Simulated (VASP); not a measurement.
# InP: G0W0 gap of a sheet against vacuum, part 3 of 5

How does the G0W0 gap of a single sheet of InP depend on the vacuum between its repeats?

VASP 6.6.1, plane waves and PAW; the level of theory is named at each step.

So far, gap on the k-mesh (eV): step 4 (empty bands, box 8 Å) 1.55.

## 5. G0W0, box 8 Å, bands in the sums 216

This step: G0W0 on PBE; plane waves and PAW (In_d_GW, P_GW) (VASP 6.6.1).

G0W0 keeps orbitals and screening fixed and shifts each of the lowest NBANDSGW levels once.

Input file INCAR:

```
SYSTEM = InP
PREC = Accurate
ENCUT = 300
ISMEAR = 0
SIGMA = 0.01
LREAL = .FALSE.
GGA = PE
NBANDS = 216
ALGO = EVGW0
NELMGW = 1
ENCUTGW = 90
NOMEGA = 48
PRECFOCK = Fast
NBANDSGW = 24
LWAVE = .FALSE.
LCHARG = .FALSE.
```

Input file POSCAR:

```
InP
1.0
    3.9977842103      0.0000000000      0.0000000000
   -1.9988921052      3.4621826850      0.0000000000
    0.0000000000      0.0000000000      8.0000000000
In P
1 1
Direct
    0.3333333333      0.6666666667      0.4544083064
    0.6666666667      0.3333333333      0.5455916936
```

Input file KPOINTS:

```
Automatic mesh
0
Gamma
9 9 1
0 0 0
```

Potentials, in the order of the species: In_d_GW and P_GW (PBE family, release 64).

Run with:

```
$ mpirun -np 8 vasp_std
```

The program printed:

```text
[banner, memory and clock lines left out]
running    8 mpi-ranks, on    1 nodes
 distrk:  each k-point on    8 cores,    1 groups
 distr:  one band on    1 cores,    8 groups

 POSCAR found type information on POSCAR InP
 POSCAR found :  2 types and       2 ions
 [... a notice as in an earlier step ...]

|                                                                             |
|           W    W    AA    RRRRR   N    N  II  N    N   GGGG   !!!           |
|           W    W   A  A   R    R  NN   N  II  NN   N  G    G  !!!           |
|           W    W  A    A  R    R  N N  N  II  N N  N  G       !!!           |
|           W WW W  AAAAAA  RRRRR   N  N N  II  N  N N  G  GGG   !            |
|           WW  WW  A    A  R   R   N   NN  II  N   NN  G    G                |
|           W    W  A    A  R    R  N    N  II  N    N   GGGG   !!!           |
|                                                                             |
|     The default for ENCUTGWSOFT is different in this version of VASP.       |
|     please manually set ENCUTGWSOFT =90 in the INCAR file.                  |
|                                                                             |

 LDA part: xc-table for (Slater+PW92), standard interpolation
 found WAVECAR, reading the header
 POSCAR, INCAR and KPOINTS ok, starting setup
 FFT: planning ... GRIDC
 FFT: planning ... GRID_SOFT
 FFT: planning ... GRID
 reading WAVECAR
 the WAVECAR file was read successfully
 initial charge from wavefunction
 available memory per node:     84.08 GB, setting MAXMEM to     86099

 The Fermi energy was updated, please check that it is located mid-gap
 values below the HOMO (VB) or above the LUMO (CB) will cause erroneous energies
 E-fermi :  -0.0317

 calculate exact exchange contribution
 the WAVEDER file was read successfully
energies w=
    0.000    0.000    0.500    0.000    0.997    0.000    1.491    0.000
    1.979    0.000    2.460    0.000    2.933    0.000    3.398    0.000
    3.855    0.000    4.303    0.000    4.743    0.000    5.176    0.000
    5.602    0.000    6.024    0.000    6.441    0.000    6.856    0.000
    7.271    0.000    7.686    0.000    8.103    0.000    8.525    0.000
    8.953    0.000    9.390    0.000    9.838    0.000   10.301    0.000
   10.780    0.000   11.280    0.000   11.805    0.000   12.359    0.000
   12.949    0.000   13.581    0.000   14.263    0.000   15.005    0.000
   15.820    0.000   16.723    0.000   17.732    0.000   18.875    0.000
   20.183    0.000   21.700    0.000   23.488    0.000   25.630    0.000
   28.249    0.000   31.529    0.000   35.759    0.000   41.421    0.000
   49.381    0.000   61.369    0.000   81.417    0.000  121.595    0.000
 responsefunction array rank=     232
 LDA part: xc-table for (Slater+PW92), standard interpolation

 min. memory requirement per mpi rank    223.7 MB, per node   1789.5 MB

 allocating   6 responsefunctions rank=   232
 shmem allocating  48 responsefunctions rank=   232
 response function shared by NCSHMEM nodes    1
 Doing            6  frequencies on each core in blocks of           48
NQ=   1    0.0000    0.0000    0.0000,
|.........|.........|.........|.........|.........|.........|.........|.........
 performed        426000 updates of chi_q(r,r)
 total number of BLAS operations        135.03 Gflops
NQ=   2    0.1111    0.0000    0.0000,
|.........|.........|.........|.........|.........|.........|.........|.........
 performed       1287000 updates of chi_q(r,r)
 total number of BLAS operations        413.53 Gflops
NQ=   3    0.2222    0.0000    0.0000,
|.........|.........|.........|.........|.........|.........|.........|.........
 performed       2148000 updates of chi_q(r,r)
 total number of BLAS operations        720.43 Gflops
NQ=   4    0.3333    0.0000    0.0000,
|.........|.........|.........|.........|.........|.........|.........|.........
 performed       3009000 updates of chi_q(r,r)
 total number of BLAS operations       1042.05 Gflops
NQ=   5    0.4444    0.0000    0.0000,
|.........|.........|.........|.........|.........|.........|.........|.........
 performed       3870000 updates of chi_q(r,r)
 total number of BLAS operations       1375.70 Gflops
NQ=   6    0.1111    0.1111    0.0000,
|.........|.........|.........|.........|.........|.........|.........|.........
 performed       4824000 updates of chi_q(r,r)
 total number of BLAS operations       1715.83 Gflops
NQ=   7    0.2222    0.1111    0.0000,
|.........|.........|.........|.........|.........|.........|.........|.........
 performed       5965000 updates of chi_q(r,r)
 total number of BLAS operations       2130.18 Gflops
NQ=   8    0.3333    0.1111    0.0000,
|.........|.........|.........|.........|.........|.........|.........|.........
 performed       7106000 updates of chi_q(r,r)
 total number of BLAS operations       2564.22 Gflops
NQ=   9    0.4444    0.1111    0.0000,
|.........|.........|.........|.........|.........|.........|.........|.........
 performed       8060000 updates of chi_q(r,r)
 total number of BLAS operations       2923.97 Gflops
NQ=  10    0.2222    0.2222    0.0000,
|.........|.........|.........|.........|.........|.........|.........|.........
 performed       9014000 updates of chi_q(r,r)
 total number of BLAS operations       3290.39 Gflops
NQ=  11    0.3333    0.2222    0.0000,
|.........|.........|.........|.........|.........|.........|.........|.........
 performed      10155000 updates of chi_q(r,r)
 total number of BLAS operations       3736.45 Gflops
NQ=  12    0.3333    0.3333    0.0000,
|.........|.........|.........|.........|.........|.........|.........|.........
 performed      10695000 updates of chi_q(r,r)
 total number of BLAS operations       3967.09 Gflops
 resolving degeneracies of screened two electron integrals

 calculate QP shifts <psi_nk| G(iteration)W_0 |psi_nk>: iteration 1
 entering main loop
```

Wall time 2.8 min (8 MPI ranks of AMD EPYC 7R43, shared host); peak memory 2 GiB; 22 min of CPU time.

Parts of OUTCAR (step 5):

```text
   k-points           NKPTS =     12   k-points in BZ     NKDIM =     81   number of bands    NBANDS=    216

   NELECT =      18.0000    total number of electrons

 E-fermi :  -0.0317

 QP shifts <psi_nk| G(iteration)W_0 |psi_nk>: iteration 1
 for sc-GW calculations column KS-energies equals QP-energies in previous step
 and V_xc(KS)=  KS-energies - (<T + V_ion + V_H > + <T+V_H+V_ion>^1  + <V_x>^1)
 k-point   1 :       0.0000    0.0000    0.0000
  band No.  KS-energies  QP-energies   sigma(KS)   V_xc(KS)     V^pw_x(r,r')   Z            occupation Imag(sigma)
    ...
      6     -11.5143     -11.9012     -12.4929     -11.8304     -18.5964       0.5840       2.0000       1.0035
      7      -3.6256      -4.2576     -10.4291      -9.4566     -12.5707       0.6498       2.0000       0.2431
      8      -0.8055      -1.3552     -13.0797     -12.3414     -13.8344       0.7446       2.0000       0.0712
      9      -0.8055      -1.3552     -13.0797     -12.3414     -13.8344       0.7446       2.0000       0.0712
     10       0.7420       1.0580      -8.0849      -8.5012      -5.2803       0.7590       0.0000      -0.0425
     11       2.2344       2.5719      -7.3334      -7.7695      -4.2716       0.7737       0.0000      -0.0515
     12       4.4194       4.9159      -9.5378     -10.2099      -5.6174       0.7388       0.0000      -0.1106
     13       4.4194       4.9159      -9.5378     -10.2099      -5.6174       0.7388       0.0000      -0.1106
    ...

 k-point   2 :       0.1111    0.0000    0.0000
  band No.  KS-energies  QP-energies   sigma(KS)   V_xc(KS)     V^pw_x(r,r')   Z            occupation Imag(sigma)
    ...
      6     -11.3854     -11.7909     -12.5369     -11.8537     -18.5730       0.5936       2.0000       0.9933
      7      -3.5753      -4.2009     -10.6505      -9.7048     -12.7151       0.6614       2.0000       0.2365
      8      -1.7405      -2.3155     -12.4458     -11.6560     -13.4673       0.7279       2.0000       0.0960
      9      -1.0405      -1.6077     -12.9525     -12.1888     -13.8057       0.7426       2.0000       0.0756
     10       1.1003       1.3717      -7.3956      -7.7593      -4.5544       0.7460       0.0000      -0.0624
     11       2.7271       3.1327      -8.4355      -8.9640      -5.1990       0.7674       0.0000      -0.0518
     12       4.1284       4.5250      -8.5916      -9.1176      -4.8950       0.7540       0.0000      -0.1384
     13       4.7796       5.0252      -6.4339      -6.7484      -3.1346       0.7812       0.0000      -0.1984
    ...

[... 7 parts as in an earlier step ...]

[... 8 further parts left out ...]
```

Numbers from this step:

| Quantity | Value |
| --- | --- |
| quasiparticle gap on the mesh | 2.413 eV |
| smallest direct quasiparticle gap on the mesh | 2.413 eV |
| gap of the starting orbitals on the mesh | 1.547 eV |

GW takes the gap from 1.547 to 2.413 eV. The mesh misses a band edge: at the starting level the path gave a gap 0.06 eV smaller. The sheet keeps a typed, unrelaxed lattice constant, and the Coulomb interaction between its repeats isn't cut. Spin-orbit coupling is left out. The value holds for 216 bands, ENCUTGW = 90 eV and this mesh, and isn't shown to be converged in them.

## 6. Ground state with more vacuum, box 9.5 Å, height 9.5

This step: PBE; plane waves and PAW (In_d_GW, P_GW) (VASP 6.6.1).

The cell is made 9.5 Å high around the same sheet, and the chain is run again; the band count grows with the volume, so that the sums reach the same energy.

Input file INCAR:

```
SYSTEM = InP
PREC = Accurate
ENCUT = 300
EDIFF = 1E-08
NELM = 100
ISMEAR = 0
SIGMA = 0.01
LREAL = .FALSE.
ALGO = Normal
GGA = PE
NBANDS = 15
LORBIT = 11
LWAVE = .TRUE.
LCHARG = .FALSE.
KPAR = 8
```

Input file POSCAR:

```
InP
1.0
    3.9977842103      0.0000000000      0.0000000000
   -1.9988921052      3.4621826850      0.0000000000
    0.0000000000      0.0000000000      9.5000000000
In P
1 1
Direct
    0.3333333333      0.6666666667      0.4616069949
    0.6666666667      0.3333333333      0.5383930051
```

KPOINTS is that of step 5.

Run with:

```
$ mpirun -np 8 vasp_std
```

The program printed:

```text
[... set-up lines as in an earlier step ...]
 entering main loop
       N       E                     dE             d eps       ncg     rms          rms(c)
DAV:   1     0.146991430336E+03    0.14699E+03   -0.53540E+03   423   0.108E+03
DAV:   2     0.141790689858E+02   -0.13281E+03   -0.12346E+03   474   0.380E+02
DAV:   3    -0.620476077750E+01   -0.20384E+02   -0.20238E+02   581   0.188E+02
DAV:   4    -0.801489766644E+01   -0.18101E+01   -0.18079E+01   527   0.480E+01
DAV:   5    -0.808752872120E+01   -0.72631E-01   -0.72624E-01   616   0.121E+01    0.691E+00
DAV:   6    -0.739332641593E+01    0.69420E+00   -0.14567E+00   713   0.341E+01    0.356E+00
DAV:   7    -0.733050779848E+01    0.62819E-01   -0.32682E-01   586   0.640E+00    0.126E+00
DAV:   8    -0.731576204090E+01    0.14746E-01   -0.32538E-02   617   0.472E+00    0.220E-01
DAV:   9    -0.731205066797E+01    0.37114E-02   -0.91101E-03   586   0.233E+00    0.160E-01
DAV:  10    -0.731231123070E+01   -0.26056E-03   -0.15274E-03   611   0.851E-01    0.717E-02
DAV:  11    -0.731285862344E+01   -0.54739E-03   -0.22434E-03   472   0.303E-01    0.606E-02
DAV:  12    -0.731385074050E+01   -0.99212E-03   -0.32330E-04   402   0.204E-01    0.192E-02
DAV:  13    -0.731424615226E+01   -0.39541E-03   -0.79213E-05   575   0.910E-02    0.127E-02
DAV:  14    -0.731437077486E+01   -0.12462E-03   -0.20931E-05   498   0.414E-02    0.352E-03
DAV:  15    -0.731439811584E+01   -0.27341E-04   -0.34892E-06   556   0.175E-02    0.297E-03
DAV:  16    -0.731440303738E+01   -0.49215E-05   -0.25567E-06   476   0.136E-02    0.969E-04
DAV:  17    -0.731440540861E+01   -0.23712E-05   -0.26993E-07   465   0.514E-03    0.796E-04
DAV:  18    -0.731440633289E+01   -0.92428E-06   -0.11875E-07   465   0.235E-03    0.260E-04
DAV:  19    -0.731440642094E+01   -0.88055E-07   -0.10774E-08   422   0.190E-03    0.740E-05
DAV:  20    -0.731440644141E+01   -0.20468E-07   -0.23440E-09   390   0.868E-04    0.282E-05
DAV:  21    -0.731440644064E+01    0.76693E-09   -0.99284E-10   411   0.780E-04
   1 F= -.73144064E+01 E0= -.73144064E+01  d E =-.375042E-48
 writing wavefunctions
```

It took 7.4 s on 8 MPI ranks; peak memory 1.4 GiB.

From OUTCAR (step 6):

```text
   ENCUT  =  300.0 eV  22.05 Ry    4.70 a.u.   5.65  5.65 13.42*2*pi/ulx,y,z

   NELECT =      18.0000    total number of electrons

 E-fermi :  -1.3332

 k-point     1 :       0.0000    0.0000    0.0000
  band No.  band energies     occupation
    ...
      5     -15.4275      2.00000
      6     -12.1426      2.00000
      7      -4.2637      2.00000
      8      -1.4345      2.00000
      9      -1.4345      2.00000
     10       0.1855      0.00000
     11       1.6231      0.00000
     12       3.6422      0.00000
     13       3.7934      0.00000
     14       3.7934      0.00000
    ...

  Total        3.1774211      3.1774211     -0.0920311     -0.0000000      0.0000000     -0.0000000
  in kB       38.7161726     38.7161726     -1.1213783     -0.0000000      0.0000000     -0.0000000
  external PRESSURE =      25.4369890 kB  Pullay stress =       0.0000000 kB

 POSITION                                       TOTAL-FORCE (eV/Angst)
 -----------------------------------------------------------------------------------
     -0.00000      2.30812      4.38527         0.000000     -0.000000     -0.002072
      1.99889      1.15406      5.11473        -0.000000      0.000000      0.002072
 -----------------------------------------------------------------------------------
    total drift:                                0.000001     -0.000000      0.002700

  FREE ENERGIE OF THE ION-ELECTRON SYSTEM (eV)
  ---------------------------------------------------
  free  energy   TOTEN  =        -7.3144064406 eV

  energy  without entropy=       -7.3144064406  energy(sigma->0) =       -7.31440644

[... 3 parts as in an earlier step ...]

[... 13 further parts left out ...]
```

This step gave:

```yaml
free_energy_toten: -7.314 eV
fermi_energy: -1.333 eV
gap_on_the_k_mesh: 1.552 eV
least_direct_gap_on_the_k_mesh: 1.62 eV
```

## 7. Empty bands, box 9.5 Å, height 9.5

The empty bands are made again, for the run that follows.

Input file INCAR:

```
SYSTEM = InP
PREC = Accurate
ENCUT = 300
ISMEAR = 0
SIGMA = 0.01
LREAL = .FALSE.
GGA = PE
NBANDS = 256
ALGO = Exact
NELM = 1
LWAVE = .TRUE.
LCHARG = .FALSE.
LOPTICS = .TRUE.
NEDOS = 1000
CSHIFT = 0.1
```

POSCAR is that of step 6.

KPOINTS is that of step 6.

Run with:

```
$ mpirun -np 8 vasp_std
```

The program printed:

```text
[banner, memory and clock lines left out]
running    8 mpi-ranks, on    1 nodes
[...]
[... a notice as in an earlier step ...]

 LDA part: xc-table for (Slater+PW92), standard interpolation
 found WAVECAR, reading the header
  number of bands has changed, file:    15 present:   256
  trying to continue reading WAVECAR, but it might fail
 POSCAR, INCAR and KPOINTS ok, starting setup
[...]
reading WAVECAR
 random initialization beyond band           15
 the WAVECAR file was read successfully
 initial charge from wavefunction
 entering main loop
       N       E                     dE             d eps       ncg     rms          rms(c)
DIA:   1    -0.731440644769E+01   -0.73144E+01    0.00000E+00     0   0.000E+00
   1 F= -.73144064E+01 E0= -.73144064E+01  d E =-.391113E-33
 writing wavefunctions
 optical routines
 imaginary and real dielectric function
 recalculating local potential from charge density
 direction            1
 direction            2
 direction            3
```

Wall time 24 s (8 MPI ranks); peak memory 1.6 GiB.

Parts of OUTCAR (step 7):

```text
  Total        3.1769634      3.1769634     -0.0924825     -0.0000000      0.0000000     -0.0000000
  in kB       38.7105959     38.7105959     -1.1268790     -0.0000000      0.0000000     -0.0000000
  external PRESSURE =      25.4314376 kB  Pullay stress =       0.0000000 kB

 POSITION                                       TOTAL-FORCE (eV/Angst)
 -----------------------------------------------------------------------------------
     -0.00000      2.30812      4.38527        -0.000000     -0.000000     -0.002040
      1.99889      1.15406      5.11473         0.000000      0.000000      0.002040
 -----------------------------------------------------------------------------------
    total drift:                                0.000001     -0.000000      0.002781

  FREE ENERGIE OF THE ION-ELECTRON SYSTEM (eV)
  ---------------------------------------------------
  free  energy   TOTEN  =        -7.3144064477 eV

  energy  without entropy=       -7.3144064477  energy(sigma->0) =       -7.31440645

[... 1 part as in an earlier step ...]

[... 2 further parts left out ...]
[key lines of the parts left out:]
E-fermi :  -1.3520
```

WAVECAR now holds 256 bands for 18 electrons.

(Continued in part 4 of 5.)

[Lines on the potential files, build, host, timing and source positions are cut from VASP's logs without a mark.]

[Logs are printed without paths, hosts, clocks, repeated set-up lines and the standing remarks that a program may print on its own settings, such as how far it seeks lower states.]

[Hosts, paths, dates, database ids (printed as entryN), source tags and the programs' standing remarks are cut or masked in the printed files.]

[Pressures printed for these runs are not shown converged in the cutoff: they can be off by several GPa and have the wrong sign.]

[In band tables of VASP the shares of atoms and orbitals are scaled to a sum of 1 inside the atoms' spheres.]
